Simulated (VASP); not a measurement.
Collinear spin orders of Co (space group Fm-3m), each at the geometry relaxed in the ferromagnetic state (one order's cell is shown).

Consider the following.

```yaml
crystal:
  lattice:
    - [0.00000, 1.75494, 1.75494]
    - [1.75494, 0.00000, 1.75494]
    - [1.75494, 1.75494, 0.00000]
  atoms:
    - { symbol: Co, position: [0.00000, 0.00000, 0.00000] }
```

All values below come from PBE GGA, VASP's PBE PAW potentials (set 64) (plane waves; VASP). Settings: 400 eV cut-off, 18×18×18 Γ-centred mesh, Gaussian smearing of 0.050 eV, potentials Co.

The cells have different k-meshes, which leaves a few meV/atom of noise. The run has a spin-polarised start.

Q: Which of these orders lies lowest, and by how much: moments alternating along a1 (doubled cell); moments alternating along all three axes; ferromagnetic?

A: The order «ferromagnetic» lies lowest, by 200.0 meV/atom.
```
order                                        energy over the lowest (meV/atom)  largest site moment (μB)
-------------------------------------------  ---------------------------------  ------------------------
moments alternating along a1 (doubled cell)                              200.0                      0.89
moments alternating along all three axes                                 200.0                      0.89
ferromagnetic                                                              0.0                      1.64
```

The two alternating orders are the same order by symmetry, described in different cells: in both, the moments are parallel within each close-packed plane and flip from one plane to the next. Their equal energies are thus no coincidence.

The structure comes from a computed database's Co entry (Fm-3m); how it stands against other phases isn't given here. It was relaxed first.
